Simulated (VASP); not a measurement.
A cell of Mg (hcp) near equilibrium:

```xyz
2
Lattice="1.6052 -2.7803 0.0000 1.6052 2.7803 0.0000 0.0000 0.0000 5.1135" Properties=species:S:1:pos:R:3 pbc="T T T"
Mg     1.6052     0.9268     1.2784
Mg     1.6052    -0.9268     3.8352
```

These are PBE GGA, VASP's PBE PAW potentials (set 64) (plane waves; VASP) values and carry that method's errors.

```json
[
 {"run": "as it is", "ΔE (meV/atom)": "0.0", "σxx": "0.03", "σyy": "0.03", "σzz": "0.06", "largest shear component, with its sign (GPa)": "0.00", "largest force (eV/Å)": "0.000"},
 {"run": "after one change", "ΔE (meV/atom)": "0.5", "σxx": "0.04", "σyy": "0.04", "σzz": "0.08", "largest shear component, with its sign (GPa)": "0.00", "largest force (eV/Å)": "0.076"}
]
```
Stress is in GPa, positive when the cell is compressed.

Question: Which change was made?
(A) isotropic strain of +2.0 %
(B) isotropic strain of +4.0 %
(C) atom 2 (Mg) moved by 0.025 Å along z
(D) biaxial strain of +2.0 % in the yz plane

Answer: C, atom 2 (Mg) moved by 0.025 Å along z

The compound is Mg in the hcp structure.
